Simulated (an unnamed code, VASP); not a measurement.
**Cross-check of GaAs (GaAs(110)) between VASP and the unnamed code**

One calculation is typed for both programs; each brings its own data sets and cutoff. How far apart do they land? The structure shown is the end of the VASP relaxation below.

Main program and level: unnamed code; plane waves, with VASP 6.6.1 beside it; single point at PBE and band structure at PBE.

## (1) The starting structure

The cell holds 18 atoms: 9 Ga and 9 As. Its edges and angles: a = 3.951 Å, b = 5.588 Å, c = 32.608 Å, α = 90.0°, β = 90.0°, γ = 90.0°. It derives from GaAs. As first built, before any earlier steps moved the atoms: 9 layers, strained by -3 % in the plane. Vacuum lies along c.

## (2) VASP: relaxation, PBE

This run makes the geometry at which the two programs are then compared.

Lines of VASP's logs that name or quote its potential files are left out.

Input file INCAR:

```
SYSTEM = GaAs
PREC = Normal
ENCUT = 320
EDIFF = 1E-05
NELM = 120
ISMEAR = 0
SIGMA = 0.03
LREAL = Auto
ALGO = Fast
GGA = PE
NBANDS = 54
LORBIT = 11
LWAVE = .FALSE.
LCHARG = .FALSE.
KPAR = 2
NCORE = 2
IBRION = 2
NSW = 60
ISIF = 2
EDIFFG = -0.03
POTIM = 0.4
MAXMIX = 40
IDIPOL = 3
LDIPOL = .TRUE.
DIPOL = 0.5 0.5 0.5
```

Input file POSCAR:

```
GaAs
1.0
    3.9512495857      0.0000000000      0.0000000000
    0.0000000000      5.5879107524      0.0000000000
    0.0000000000      0.0000000000     32.6084240140
Ga As
9 9
Direct
    0.0000000000      0.0000000000      0.2453353800
    0.5000000000      0.5000000000      0.3090015300
    0.0000000000      0.0000000000      0.3726676900
    0.5000000000      0.5000000000      0.4363338400
    0.0000000000      0.0000000000      0.5000000000
    0.5000000000      0.5000000000      0.5636661600
    0.0000000000      0.0000000000      0.6273323100
    0.5000000000      0.5000000000      0.6909984700
    0.0000000000      0.0000000000      0.7546646200
    0.0000000000      0.7500000000      0.3090015300
    0.5000000000      0.2500000000      0.2453353800
    0.0000000000      0.7500000000      0.4363338400
    0.5000000000      0.2500000000      0.3726676900
    0.0000000000      0.7500000000      0.5636661600
    0.5000000000      0.2500000000      0.5000000000
    0.0000000000      0.7500000000      0.6909984700
    0.5000000000      0.2500000000      0.6273323100
    0.5000000000      0.2500000000      0.7546646200
```

Input file KPOINTS:

```
Automatic mesh
0
Gamma
6 5 1
0 0 0
```

The projector-augmented-wave data sets are Ga and As (PBE family, release 64).

On the command line:

```sh
> mpirun -np 4 vasp_std
```

Numbers of over 12 decimals in the logs are rounded to 6 here.

Output:

```text
[banner, memory and clock lines left out]
running    4 mpi-ranks, on    1 nodes
 distrk:  each k-point on    2 cores,    2 groups
 distr:  one band on    2 cores,    1 groups

 POSCAR found type information on POSCAR GaAs
 POSCAR found :  2 types and      18 ions
 LDA part: xc-table for (Slater+PW92), standard interpolation
 POSCAR, INCAR and KPOINTS ok, starting setup
 FFT: planning ... GRIDC
 FFT: planning ... GRID_SOFT
 FFT: planning ... GRID
 WAVECAR not read
 entering main loop
       N       E                     dE             d eps       ncg     rms          rms(c)
DAV:   1     0.304620694173E+03    0.30462E+03   -0.18616E+04  1296   0.690E+02
DAV:   2    -0.369647025903E+02   -0.34159E+03   -0.32811E+03  1722   0.151E+02
DAV:   3    -0.721866039213E+02   -0.35222E+02   -0.34753E+02  1576   0.506E+01
DAV:   4    -0.734882560444E+02   -0.13017E+01   -0.12979E+01  1680   0.109E+01
DAV:   5    -0.735297768330E+02   -0.41521E-01   -0.41503E-01  1696   0.183E+00    0.114E+01
RMM:   6    -0.715915104726E+02    0.19383E+01   -0.21054E+00  1296   0.319E+00    0.656E+00
RMM:   7    -0.712818547120E+02    0.30966E+00   -0.27588E+00  1296   0.362E+00    0.154E+00
RMM:   8    -0.712267437663E+02    0.55111E-01   -0.33796E-01  1296   0.163E+00    0.343E-01
RMM:   9    -0.712224041556E+02    0.43396E-02   -0.24512E-02  1333   0.522E-01    0.168E-01
RMM:  10    -0.712231739982E+02   -0.76984E-03   -0.99235E-03  1364   0.257E-01    0.960E-02
RMM:  11    -0.712239544187E+02   -0.78042E-03   -0.25155E-03  1298   0.144E-01    0.539E-02
RMM:  12    -0.712241579239E+02   -0.20351E-03   -0.74847E-04  1362   0.692E-02    0.324E-02
RMM:  13    -0.712244444494E+02   -0.28653E-03   -0.58435E-04  1295   0.534E-02    0.211E-02
RMM:  14    -0.712246333520E+02   -0.18890E-03   -0.12135E-04  1190   0.270E-02    0.140E-02
RMM:  15    -0.712247222178E+02   -0.88866E-04   -0.43276E-05   990   0.157E-02    0.864E-03
RMM:  16    -0.712247619862E+02   -0.39768E-04   -0.30523E-05   977   0.117E-02    0.254E-03
RMM:  17    -0.712247970295E+02   -0.35043E-04   -0.12062E-05   902   0.717E-03    0.345E-03
RMM:  18    -0.712248179229E+02   -0.20893E-04   -0.30640E-06   717   0.364E-03    0.119E-03
RMM:  19    -0.712248534523E+02   -0.35529E-04   -0.42064E-06   840   0.405E-03    0.227E-03
RMM:  20    -0.712248601255E+02   -0.66731E-05   -0.31858E-07   468   0.189E-03
   1 F= -.71224860E+02 E0= -.71224860E+02  d E =-.712249E+02
[... from here on, the cycles between the ionic steps are left out ...]
   2 F= -.71577350E+02 E0= -.71577350E+02  d E =-.352490E+00
   3 F= -.71916625E+02 E0= -.71916625E+02  d E =-.691765E+00
  14 F= -.72649997E+02 E0= -.72649997E+02  d E =-.795921E-02
  15 F= -.72652885E+02 E0= -.72652885E+02  d E =-.288740E-02
  16 F= -.72653015E+02 E0= -.72653015E+02  d E =-.301753E-02
  17 F= -.72654739E+02 E0= -.72654739E+02  d E =-.172358E-02
  18 F= -.72655313E+02 E0= -.72655313E+02  d E =-.229846E-02
  19 F= -.72655656E+02 E0= -.72655656E+02  d E =-.264084E-02
  20 F= -.72656354E+02 E0= -.72656354E+02  d E =-.698159E-03
  21 F= -.72657252E+02 E0= -.72657252E+02  d E =-.159608E-02
  22 F= -.72657381E+02 E0= -.72657381E+02  d E =-.172503E-02
  23 F= -.72657841E+02 E0= -.72657841E+02  d E =-.460107E-03
  24 F= -.72658110E+02 E0= -.72658110E+02  d E =-.729272E-03
  25 F= -.72658115E+02 E0= -.72658115E+02  d E =-.734059E-03
 curvature:  -1.19 expect dE=-0.286E-03 dE for cont linesearch -0.183E-06
 trial: gam= 0.37734 g(F)=  0.240E-03 g(S)=  0.000E+00 ort =-0.105E-04 (trialstep = 0.112E+01)
 search vector abs. value=  0.334E-03
 bond charge predicted
       N       E                     dE             d eps       ncg     rms          rms(c)
DAV:   1    -0.726583381296E+02   -0.22419E-03   -0.43740E-03  1362   0.204E-01    0.196E-02
RMM:   2    -0.726583709750E+02   -0.32845E-04   -0.27320E-04  1296   0.475E-02    0.274E-02
RMM:   3    -0.726583659388E+02    0.50361E-05   -0.49089E-05  1090   0.214E-02
  26 F= -.72658366E+02 E0= -.72658366E+02  d E =-.251030E-03
 trial-energy change:   -0.000251  1 .order   -0.000230   -0.000265   -0.000195
 step:   4.2029(harm=  4.2029)  dis= 0.00457  next Energy=   -72.658612 (dE=-0.497E-03)
 reached required accuracy - stopping structural energy minimisation
```

From OUTCAR (step 2):

```text
ion  position               nearest neighbor table
   1  0.000  0.000  0.245-  11 2.42  11 2.42  10 2.50
   2  0.500  0.500  0.309-  10 2.42  10 2.42  11 2.50  13 2.50
   3  0.000  0.000  0.373-  13 2.42  13 2.42  12 2.50  10 2.50
   4  0.500  0.500  0.436-  12 2.42  12 2.42  13 2.50  15 2.50
   5  0.000  0.000  0.500-  15 2.42  15 2.42  12 2.50  14 2.50
   6  0.500  0.500  0.564-  14 2.42  14 2.42  17 2.50  15 2.50
   7  0.000  0.000  0.627-  17 2.42  17 2.42  14 2.50  16 2.50
   8  0.500  0.500  0.691-  16 2.42  16 2.42  18 2.50  17 2.50
   9  0.000  0.000  0.755-  18 2.42  18 2.42  16 2.50
  10  0.000  0.750  0.309-   2 2.42   2 2.42   1 2.50   3 2.50
  11  0.500  0.250  0.245-   1 2.42   1 2.42   2 2.50
  12  0.000  0.750  0.436-   4 2.42   4 2.42   3 2.50   5 2.50
  13  0.500  0.250  0.373-   3 2.42   3 2.42   4 2.50   2 2.50
  14  0.000  0.750  0.564-   6 2.42   6 2.42   7 2.50   5 2.50
  15  0.500  0.250  0.500-   5 2.42   5 2.42   6 2.50   4 2.50
  16  0.000  0.750  0.691-   8 2.42   8 2.42   9 2.50   7 2.50
  17  0.500  0.250  0.627-   7 2.42   7 2.42   6 2.50   8 2.50
  18  0.500  0.250  0.755-   9 2.42   9 2.42   8 2.50

  LATTYP: Found a simple orthorhombic cell.
 ALAT       =     3.9512495857
 B/A-ratio  =     1.4142135624
 C/A-ratio  =     8.2526864747

 Subroutine GETGRP returns: Found  4 space group operations
 (whereof  4 operations were pure point group operations)

The static configuration has the point symmetry C_2v.

 Found     12 irreducible k-points:

   k-points           NKPTS =     12   k-points in BZ     NKDIM =     12   number of bands    NBANDS=     54

   dimension x,y,z NGX =    18 NGY =   24 NGZ =  144
   dimension x,y,z NGXF=    36 NGYF=   48 NGZF=  288

   ENCUT  =  320.0 eV  23.52 Ry    4.85 a.u.   5.76  8.15 47.56*2*pi/ulx,y,z

   NELECT =      72.0000    total number of electrons

 k-points in reciprocal lattice and weights: Automatic mesh
   0.00000000  0.00000000  0.00000000       0.033
   0.16666667  0.00000000  0.00000000       0.067
   0.33333333  0.00000000  0.00000000       0.067
   0.50000000  0.00000000  0.00000000       0.033
   0.00000000  0.20000000  0.00000000       0.067
   0.16666667  0.20000000  0.00000000       0.133
   0.33333333  0.20000000  0.00000000       0.133
   0.50000000  0.20000000  0.00000000       0.067
   0.00000000  0.40000000  0.00000000       0.067
   0.16666667  0.40000000  0.00000000       0.133
   0.33333333  0.40000000  0.00000000       0.133
   0.50000000  0.40000000  0.00000000       0.067

 dipolmoment           0.000000      0.000000     -0.000000 electrons x Angstroem

 average (electrostatic) potential at core
       1 -18.1305       2 -17.9152       3 -17.8753       4 -17.8935       5 -17.8728
       6 -17.8935       7 -17.8753       8 -17.9152       9 -18.1305      10 -54.7777
      11 -54.4828      12 -54.7155      13 -54.7030      14 -54.7155      15 -54.7108
      16 -54.7777      17 -54.7030      18 -54.4828

 E-fermi :  -0.2015

 k-point     1 :       0.0000    0.0000    0.0000
  band No.  band energies     occupation
    ...
     32      -1.0183      2.00000
     33      -0.7791      2.00000
     34      -0.7501      2.00000
     35      -0.5010      2.00000
     36      -0.3778      2.00000
     37       0.3184      0.00000
     38       0.7807      0.00000
     39       1.0575      0.00000
     40       1.3027      0.00000
     41       1.3319      0.00000
    ...

 k-point     2 :       0.1667    0.0000    0.0000
  band No.  band energies     occupation
    ...
     32      -1.7318      2.00000
     33      -1.5143      2.00000
     34      -1.4295      2.00000
     35      -1.1179      2.00000
     36      -1.0768      2.00000
     37       0.9357      0.00000
     38       1.1931      0.00000
     39       1.3888      0.00000
     40       1.9287      0.00000
     41       2.1317      0.00000
    ...

 k-point     3 :       0.3333    0.0000    0.0000
  band No.  band energies     occupation
    ...
     32      -2.3192      2.00000
     33      -2.1378      2.00000
     34      -1.9510      2.00000
     35      -1.7123      2.00000
     36      -1.4121      2.00000
     37       0.7165      0.00000
     38       0.8528      0.00000
     39       1.3743      0.00000
     40       1.5022      0.00000
     41       1.6424      0.00000
    ...

  Total       10.1204324      6.3167936     -0.3382798      0.0000000      0.0000000      0.0000000
  in kB       22.5214277     14.0570287     -0.7527884      0.0000000      0.0000000      0.0000000
  external PRESSURE =      11.9418893 kB  Pullay stress =       0.0000000 kB

  energy-cutoff  :      320.00
  volume of cell :      719.97
      direct lattice vectors                 reciprocal lattice vectors
     3.951249586  0.000000000  0.000000000     0.253084493  0.000000000  0.000000000
     0.000000000  5.587910752  0.000000000     0.000000000  0.178957762  0.000000000
     0.000000000  0.000000000 32.608424014     0.000000000  0.000000000  0.030666922

 POSITION                                       TOTAL-FORCE (eV/Angst)
 -----------------------------------------------------------------------------------
      3.95125      0.32570      8.44118        -0.000000      0.000706      0.002495
      1.97562      2.67413      9.94662        -0.000000      0.008091      0.021094
      0.00000      5.50772     12.19004        -0.000000      0.003726     -0.013449
      1.97562      2.70499     14.20321         0.000000      0.006609      0.014696
      0.00000      5.51651     16.30421        -0.000000      0.001461     -0.000000
      1.97562      2.70499     18.40521        -0.000000      0.006609     -0.014696
      0.00000      5.50772     20.41839         0.000000      0.003726      0.013449
      1.97562      2.67413     22.66181        -0.000000      0.008091     -0.021094
      0.00000      0.32570     24.16724         0.000000      0.000706     -0.002495
      0.00000      4.13036     10.11654        -0.000000     -0.008016     -0.006972
      1.97562      1.54219      7.70378        -0.000000      0.009899      0.008736
      0.00000      4.14582     14.24563        -0.000000     -0.005790     -0.015675
      1.97562      1.37069     12.10348        -0.000000     -0.001895      0.003155
      0.00000      4.14582     18.36280        -0.000000     -0.005790      0.015675
      1.97562      1.36848     16.30421        -0.000000     -0.028122     -0.000000
      0.00000      4.13036     22.49188        -0.000000     -0.008016      0.006972
      1.97562      1.37069     20.50495         0.000000     -0.001895     -0.003155
      1.97562      1.54219     24.90464        -0.000000      0.009899     -0.008736
 -----------------------------------------------------------------------------------
    total drift:                               -0.000000     -0.037216      0.000008

  FREE ENERGIE OF THE ION-ELECTRON SYSTEM (eV)
  ---------------------------------------------------
  free  energy   TOTEN  =       -72.6583659388 eV

  energy  without entropy=      -72.6583659388  energy(sigma->0) =      -72.65836594

 reached required accuracy - stopping structural energy minimisation

 vacuum level on the upper side and lower side of the slab         4.218         4.218

 total charge
# of ion       s       p       d       tot
------------------------------------------
    1        1.152   1.008   0.104   2.264
    2        1.084   1.140   0.129   2.353
    3        1.089   1.174   0.134   2.397
    4        1.088   1.168   0.133   2.389
    5        1.088   1.184   0.136   2.408
    6        1.088   1.168   0.133   2.389
    7        1.089   1.174   0.134   2.397
    8        1.084   1.140   0.129   2.353
    9        1.152   1.008   0.104   2.264
   10        1.216   1.583   0.028   2.827
   11        1.266   1.475   0.024   2.765
   12        1.213   1.593   0.028   2.834
   13        1.215   1.577   0.027   2.819
   14        1.213   1.593   0.028   2.834
   15        1.214   1.587   0.027   2.827
   16        1.216   1.583   0.028   2.827
   17        1.215   1.577   0.027   2.819
   18        1.266   1.475   0.024   2.765
--------------------------------------------------
tot         20.948  24.208   1.376  46.532

[... 3 further parts left out ...]
```

CONTCAR:

```
GaAs
   1.00000000000000
     3.9512495856999998    0.0000000000000000    0.0000000000000000
     0.0000000000000000    5.5879107524000000    0.0000000000000000
     0.0000000000000000    0.0000000000000000   32.6084240140000006
  Ga              As
     9     9
Direct
     1.0000000000000000    0.0582866496097772    0.2588650709858380
     0.5000000000000000    0.4785562781084988    0.3050321714249956
     0.0000000000000000    0.9856493878550501    0.3738308765033435
     0.5000000000000000    0.4840792809066333    0.4355688760079237
     0.0000000000000000    0.9872217927753282    0.5000000000000000
     0.5000000000000000    0.4840792809066333    0.5644311239920762
     0.0000000000000000    0.9856493878550501    0.6261691234966565
     0.5000000000000000    0.4785562781084988    0.6949678285750047
     0.0000000000000000    0.0582866496097772    0.7411349290141620
     0.0000000000000000    0.7391601777170532    0.3102432275658942
     0.5000000000000000    0.2759863515077917    0.2362512472672321
     0.0000000000000000    0.7419263943454091    0.4368694905669503
     0.5000000000000000    0.2452949113727464    0.3711763476637038
     0.0000000000000000    0.7419263943454091    0.5631305094330498
     0.5000000000000000    0.2448993443787529    0.5000000000000000
     0.0000000000000000    0.7391601777170532    0.6897567724341060
     0.5000000000000000    0.2452949113727464    0.6288236523362961
     0.5000000000000000    0.2759863515077917    0.7637487527327681
```

The data set Ga keeps the semicore shell frozen, which is cheaper and a little less accurate.

(Continued in part 2 of 3.)

[Lines on the potential files, build, host, timing and source positions are cut from VASP's logs without a mark.]

[Logs are printed without paths, hosts, clocks, repeated set-up lines and the standing remarks that a program may print on its own settings, such as how far it seeks lower states.]

[Hosts, paths, dates, database ids (printed as entryN), source tags and the programs' standing remarks are cut or masked in the printed files.]
